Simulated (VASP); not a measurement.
# RbMnBr3 (Pm-3m) in VASP: single point with PBE+U

Aim: the single point of RbMnBr3 with PBE+U.

Program: VASP 6.6.1. These are calculated values, not measurements. Logs are shortened: lines on timing, memory, paths and dates and some standing lists are left out, and cuts for length are marked.

**1. The cell of the first run**

The structure is cubic, space group Pm-3m (No. 221). Conventional cell: a = 5.390 Å, b = 5.390 Å, c = 5.390 Å, α = 90.00°, β = 90.00°, γ = 90.00°. Mn (site symmetry m-3m) has 6 Br at 2.69 Å within 3.6 Å. Br (site symmetry 4/mmm) has 2 Mn at 2.69 Å within 3.6 Å. Within 5.0 Å of Rb (site symmetry m-3m) lie 12 Br at 3.81 Å and 8 Mn at 4.67 Å.

**2. Single point, PBE+U, collinear spin, ferromagnetic start**

The input, POSCAR:

```
RbMnBr3
1.0
    5.3897236300      0.0000000000      0.0000000000
    0.0000000000      5.3897236300      0.0000000000
    0.0000000000      0.0000000000      5.3897236300
Mn Br Rb
1 3 1
Direct
    0.0000000000      0.0000000000      0.0000000000
    0.5000000000      0.0000000000      0.0000000000
    0.0000000000      0.5000000000      0.0000000000
    0.0000000000      0.0000000000      0.5000000000
    0.5000000000      0.5000000000      0.5000000000
```

The input, INCAR.step1:

```
SYSTEM = RbMnBr3
ALGO     = Normal         ! electronic algorithm
EDIFF    = 1E-6           ! SCF threshold, eV
ENCUT    = 400            ! plane-wave cutoff, eV
GGA      = PE             ! functional
GGA_COMPAT= .FALSE.      
ISIF     = 2              ! what is computed and relaxed
ISMEAR   = 0              ! smearing method
ISPIN    = 2              ! spin polarisation
LASPH    = .TRUE.         ! aspherical terms in the spheres
LCHARG   = .TRUE.         ! write CHGCAR
LDAU     = .TRUE.         ! DFT+U
LDAUJ    = 0 0 0        
LDAUL    = 2 -1 -1        ! shell
LDAUPRINT= 1            
LDAUTYPE = 2            
LDAUU    = 2.25 0 0       ! U, eV
LMAXMIX  = 4              ! l up to which the mixer works
LORBIT   = 11             ! projections on sites
LREAL    = .FALSE.        ! projectors in reciprocal space
LWAVE    = .FALSE.        ! write WAVECAR
MAGMOM   = 5 0 0 0 0      ! initial moments
NBANDS   = 34             ! bands
NEDOS    = 2001           ! points of the DOS
NELM     = 200            ! most SCF steps
PREC     = Accurate       ! precision mode
SIGMA    = 0.0419         ! smearing width, eV
```

The input, KPOINTS.step1:

```
k-points
0
G
  5 5 5
  0 0 0
```

The input, INCAR.step2:

```
SYSTEM = RbMnBr3
ALGO     = Normal         ! electronic algorithm
EDIFF    = 1E-6           ! SCF threshold, eV
ENCUT    = 400            ! plane-wave cutoff, eV
GGA      = PE             ! functional
GGA_COMPAT= .FALSE.      
ICHARG   = 11             ! starting density
ISIF     = 2              ! what is computed and relaxed
ISMEAR   = -5             ! smearing method
ISPIN    = 2              ! spin polarisation
LASPH    = .TRUE.         ! aspherical terms in the spheres
LCHARG   = .FALSE.        ! write CHGCAR
LDAU     = .TRUE.         ! DFT+U
LDAUJ    = 0 0 0        
LDAUL    = 2 -1 -1        ! shell
LDAUPRINT= 1            
LDAUTYPE = 2            
LDAUU    = 2.25 0 0       ! U, eV
LMAXMIX  = 4              ! l up to which the mixer works
LORBIT   = 11             ! projections on sites
LREAL    = .FALSE.        ! projectors in reciprocal space
LWAVE    = .FALSE.        ! write WAVECAR
MAGMOM   = 5 0 0 0 0      ! initial moments
NEDOS    = 1001           ! points of the DOS
NELM     = 200            ! most SCF steps
PREC     = Accurate       ! precision mode
SIGMA    = 0.0419         ! smearing width, eV
```

The input, KPOINTS.step2:

```
k-points
0
G
  8 8 8
  0 0 0
```

Potentials or basis: VASP PAW PBE potentials, release 64 (Mn_pv, Br, Rb_sv).

Launch:

```
$ cat potpaw_PBE.64/Mn_pv/POTCAR potpaw_PBE.64/Br/POTCAR potpaw_PBE.64/Rb_sv/POTCAR > POTCAR
$ cp INCAR.step1 INCAR
$ cp KPOINTS.step1 KPOINTS
$ mpirun -np 1 vasp_std > vasp.out
$ cp INCAR.step2 INCAR
$ cp KPOINTS.step2 KPOINTS
$ mpirun -np 1 vasp_std > vasp.out
```

OUTCAR:

```text
SYSTEM = RbMnBr3
   EDIFF = 1E-6
   ENCUT = 400
   GGA = PE
   ICHARG = 11
   ISIF = 2
   ISMEAR = -5
   ISPIN = 2
   LASPH = .TRUE.
   LORBIT = 11
   LREAL = .FALSE.
   NELM = 200
   PREC = Accurate

 ion  position               nearest neighbor table
   1  0.000  0.000  0.000-   2 2.69   3 2.69   4 2.69   4 2.69   3 2.69   2 2.69
   2  0.500  0.000  0.000-   1 2.69   1 2.69   5 3.81   5 3.81   5 3.81   5 3.81
   3  0.000  0.500  0.000-   1 2.69   1 2.69   5 3.81   5 3.81   5 3.81   5 3.81
   4  0.000  0.000  0.500-   1 2.69   1 2.69   5 3.81   5 3.81   5 3.81   5 3.81
   5  0.500  0.500  0.500-   2 3.81   3 3.81   4 3.81   2 3.81   3 3.81   2 3.81   4 3.81   2 3.81
                             3 3.81   4 3.81   3 3.81   4 3.81

  LATTYP: Found a simple cubic cell.
 ALAT       =     5.3897236300

  Lattice vectors:

 A1 = (   5.3897236300,   0.0000000000,   0.0000000000)
 A2 = (   0.0000000000,   5.3897236300,   0.0000000000)
 A3 = (   0.0000000000,   0.0000000000,   5.3897236300)

Analysis of symmetry for initial positions (statically):
=====================================================================
 Subroutine PRICEL returns:
 Original cell was already a primitive cell.

 Routine SETGRP: Setting up the symmetry group for a
 simple cubic supercell.

 Subroutine GETGRP returns: Found 48 space group operations
 (whereof 48 operations were pure point group operations)
 out of a pool of 48 trial point group operations.

The static configuration has the point symmetry O_h .

Analysis of symmetry for dynamics (positions and initial velocities):
=====================================================================
 Subroutine PRICEL returns:
 Original cell was already a primitive cell.

 Routine SETGRP: Setting up the symmetry group for a
 simple cubic supercell.

 Subroutine GETGRP returns: Found 48 space group operations
 (whereof 48 operations were pure point group operations)
 out of a pool of 48 trial point group operations.

The dynamic configuration has the point symmetry O_h .

Analysis of structural, dynamic, and magnetic symmetry:
=====================================================================
 Subroutine PRICEL returns:
 Original cell was already a primitive cell.

 Routine SETGRP: Setting up the symmetry group for a
 simple cubic supercell.

 Subroutine GETGRP returns: Found 48 space group operations
 (whereof 48 operations were pure point group operations)
 out of a pool of 48 trial point group operations.

The overall configuration has the point symmetry O_h .

 Subroutine INISYM returns: Found 48 space group operations
 (whereof 48 operations are pure point group operations),
 and found     1 'primitive' translations

----------------------------------------------------------------------------------------

                                     Primitive cell

  volume of cell :     156.5667

  direct lattice vectors                    reciprocal lattice vectors
     5.389723630  0.000000000  0.000000000     0.185538270  0.000000000  0.000000000
     0.000000000  5.389723630  0.000000000     0.000000000  0.185538270  0.000000000
     0.000000000  0.000000000  5.389723630     0.000000000  0.000000000  0.185538270

  length of vectors
     5.389723630  5.389723630  5.389723630     0.185538270  0.185538270  0.185538270

  position of ions in fractional coordinates (direct lattice)
     0.000000000  0.000000000  0.000000000
     0.500000000  0.000000000  0.000000000
     0.000000000  0.500000000  0.000000000
     0.000000000  0.000000000  0.500000000
     0.500000000  0.500000000  0.500000000

[... 85 lines left out ...]
   IBRION =     -1    ionic relax: 0-MD 1-quasi-New 2-CG
   NFREE  =      0    steps in history (QN), initial steepest desc. (CG)
   ISIF   =      2    stress and relaxation
   ISYM   =      2    0-nonsym 1-usesym 2-fastsym
   POTIM  = 0.5000    time-step for ionic-motion
   TEBEG  =    0.0;   TEEND  =   0.0 temperature during run
   PSTRESS=    0.0 pullay stress
   NELECT =      43.0000    total number of electrons
   NUPDOWN=      -1.0000    fix difference up-down
   EMIN   =  10.00;   EMAX   =-10.00  energy-range for DOS
   EFERMI =   0.00;   METHOD = LEGACY
   ISMEAR =    -5;   SIGMA  =   0.04  broadening in eV -4-tet -1-fermi 0-gaus
   EFERMI_NEDOS =   21; number of points for ismear=-14 and -15
   IALGO  =     38    algorithm
   IMIX   =      4    mixing-type and parameters
     AMIX     =   0.40;   BMIX     =  1.00
     AMIX_MAG =   1.60;   BMIX_MAG =  1.00
  volume/ion in A,a.u.               =      31.31       211.31
  Fermi-wavevector in a.u.,A,eV,Ry     =   1.064138  2.010929 15.407088  1.132389
  Thomas-Fermi vector in A             =   2.199646
   LORBIT       =     11    0 simple, 1 ext, 2 COOP (PROOUT), +10 PAW based schemes
 LDA+U is selected, type is set to LDAUTYPE =  2
   angular momentum for each species LDAUL =     2   -1   -1
   U (eV)           for each species LDAUU =   2.2  0.0  0.0
   J (eV)           for each species LDAUJ =   0.0  0.0  0.0
   GGA     = PE    functional components
   LHFCALC =     F    Hartree Fock is set to
   AEXX    =    0.0000 exact exchange contribution
   IVDW    =     0    specifies the selected vdW correction
   LEPSILON=     F    determine dielectric tensor
   LRPA    =     F    only Hartree local field effects (RPA)
 spin polarized calculation
 Fermi weights with tetrahedron method with Bloechl corrections
  energy-cutoff  :      400.00
  volume of cell :      156.57
 maximum number of plane-waves:      2897
 NGX is ok and might be reduce to    36

atom =   1  type =  1  l = 2

 onsite density matrix

spin component  1

  0.9330  0.0000 -0.0000 -0.0000 -0.0000
  0.0000  0.9330  0.0000 -0.0000  0.0000
 -0.0000  0.0000  0.9493  0.0000  0.0000
 -0.0000 -0.0000  0.0000  0.9330 -0.0000
 -0.0000  0.0000  0.0000 -0.0000  0.9493

spin component  2

  0.0196 -0.0000 -0.0000  0.0000 -0.0000
 -0.0000  0.0196  0.0000 -0.0000 -0.0000
 -0.0000  0.0000  0.0726 -0.0000 -0.0000
  0.0000 -0.0000 -0.0000  0.0196  0.0000
 -0.0000 -0.0000 -0.0000  0.0000  0.0726

 occupancies and eigenvectors

  o =  0.0196  v =  0.0000  0.0000  0.0000  0.0000  0.0000  1.0000  0.0000  0.0000  0.0000  0.0000      0.0000  0.0000  0.0000  0.0000  0.0000  0.0000  0.0000  0.0000  0.0000  0.0000
  o =  0.0196  v =  0.0000  0.0000  0.0000  0.0000  0.0000  0.0000 -0.0002 -0.0000 -1.0000  0.0000      0.0000  0.0000  0.0000  0.0000  0.0000  0.0000  0.0000  0.0000  0.0000  0.0000
  o =  0.0196  v =  0.0000  0.0000  0.0000  0.0000  0.0000  0.0000 -1.0000 -0.0000  0.0002 -0.0000      0.0000  0.0000  0.0000  0.0000  0.0000  0.0000  0.0000  0.0000  0.0000  0.0000
  o =  0.0726  v =  0.0000  0.0000  0.0000  0.0000  0.0000  0.0000  0.0000  1.0000 -0.0000  0.0000      0.0000  0.0000  0.0000  0.0000  0.0000  0.0000  0.0000  0.0000  0.0000  0.0000
  o =  0.0726  v =  0.0000  0.0000  0.0000  0.0000  0.0000  0.0000  0.0000  0.0000 -0.0000 -1.0000      0.0000  0.0000  0.0000  0.0000  0.0000  0.0000  0.0000  0.0000  0.0000  0.0000
  o =  0.9330  v =  0.0000  0.9338 -0.0000  0.3578 -0.0000  0.0000  0.0000  0.0000  0.0000  0.0000      0.0000  0.0000  0.0000  0.0000  0.0000  0.0000  0.0000  0.0000  0.0000  0.0000
  o =  0.9330  v =  0.0000 -0.3578  0.0000  0.9338 -0.0000  0.0000  0.0000  0.0000  0.0000  0.0000      0.0000  0.0000  0.0000  0.0000  0.0000  0.0000  0.0000  0.0000  0.0000  0.0000
  o =  0.9330  v =  1.0000  0.0000  0.0000  0.0000  0.0000  0.0000  0.0000  0.0000  0.0000  0.0000      0.0000  0.0000  0.0000  0.0000  0.0000  0.0000  0.0000  0.0000  0.0000  0.0000
  o =  0.9493  v =  0.0000  0.0000 -0.0000  0.0000  1.0000  0.0000  0.0000  0.0000  0.0000  0.0000      0.0000  0.0000  0.0000  0.0000  0.0000  0.0000  0.0000  0.0000  0.0000  0.0000
  o =  0.9493  v =  0.0000 -0.0000 -1.0000  0.0000 -0.0000  0.0000  0.0000  0.0000  0.0000  0.0000      0.0000  0.0000  0.0000  0.0000  0.0000  0.0000  0.0000  0.0000  0.0000  0.0000

 number of electron      42.9999966 magnetization       4.9999986

 Free energy of the ion-electron system (eV)
  ---------------------------------------------------
  ext. energy  EPLUGINS =         0.00000000
  ---------------------------------------------------
  free energy    TOTEN  =       -20.12460082 eV

  energy without entropy =      -20.12460082  energy(sigma->0) =      -20.12460082

 E-fermi :   0.9867     XC(G=0):  -8.2113

 val. band max:        0.9799932745   @ k =   0.5000   0.5000   0.5000
 cond. band min:       2.3046194257   @ k =   0.0000   0.0000   0.0000
 fundamental gap:      1.3246261512
 Fermi energy:         0.9867479907

 spin component 1

 k-point     1 :       0.0000    0.0000    0.0000
  band No.  band energies     occupation
      1     -49.3628      1.00000
      2     -49.3628      1.00000
      3     -49.3628      1.00000
      4     -24.9649      1.00000
      5     -13.5659      1.00000
      6     -12.9365      1.00000
[... 1481 lines left out ...]
     27       7.4438      0.00000
     28       7.6803      0.00000

 [... further k-points ...]
[... 5 lines left out ...]
  --------------------------------------------------------------------------------------
  -------------------------------------------------------------------------------------
  Total        0.3361949      0.3361949      0.3361949     -0.0000000     -0.0000000      0.0000000
  in kB        3.4403468      3.4403468      3.4403468     -0.0000000     -0.0000000      0.0000000
  external PRESSURE =       3.4403468 kB  Pullay stress =       0.0000000 kB

 VOLUME and BASIS-vectors are now :
 -----------------------------------------------------------------------------
  energy-cutoff  :      400.00
  volume of cell :      156.57
      direct lattice vectors                 reciprocal lattice vectors
     5.389723630  0.000000000  0.000000000     0.185538270  0.000000000  0.000000000
     0.000000000  5.389723630  0.000000000     0.000000000  0.185538270  0.000000000
     0.000000000  0.000000000  5.389723630     0.000000000  0.000000000  0.185538270

 POSITION                                       TOTAL-FORCE (eV/Angst)
 -----------------------------------------------------------------------------------
      0.00000      0.00000      0.00000         0.000000      0.000000      0.000000
      2.69486      0.00000      0.00000         0.000000      0.000000      0.000000
      0.00000      2.69486      0.00000         0.000000      0.000000      0.000000
      0.00000      0.00000      2.69486         0.000000      0.000000      0.000000
      2.69486      2.69486      2.69486         0.000000      0.000000      0.000000
 -----------------------------------------------------------------------------------
    total drift:                                0.000000      0.000000     -0.000000

  FREE ENERGIE OF THE ION-ELECTRON SYSTEM (eV)
  ---------------------------------------------------
  free  energy   TOTEN  =       -20.1246008191 eV

  energy  without entropy=      -20.1246008191  energy(sigma->0) =      -20.12460082

 total charge

# of ion       s       p       d       tot
------------------------------------------
    1        0.197   6.137   4.885  11.219
    2        1.605   3.284   0.009   4.898
    3        1.605   3.284   0.009   4.898
    4        1.605   3.284   0.009   4.898
    5        1.934   5.356   0.013   7.303
--------------------------------------------------
tot          6.946  21.344   4.926  33.216

 magnetization (x)

# of ion       s       p       d       tot
------------------------------------------
    1        0.041   0.031   4.484   4.556
    2        0.007   0.032   0.004   0.044
    3        0.007   0.032   0.004   0.044
    4        0.007   0.032   0.004   0.044
    5        0.000   0.000   0.000   0.000
--------------------------------------------------
tot          0.061   0.129   4.497   4.687
```

Wall time 2.2 min (1 thread of Intel Xeon (Emerald Rapids), shared host); peak memory 0.33 GiB.

What came out:

| Quantity | Value |
| --- | --- |
| Net moment | 5.00 μB per cell |
| Site moments | Mn +4.56; Br +0.04; Rb +0.00 μB |
| Valence electrons inside the program's atomic spheres | Mn 11.22; Br 4.90; Rb 7.30 |

Eigenvalues of the final occupation matrices:
```csv
site,spin,trace,eigenvalues
site 1 d,1,4.70,0.93 0.93 0.93 0.95 0.95
site 1 d,2,0.20,0.02 0.02 0.02 0.07 0.07
```
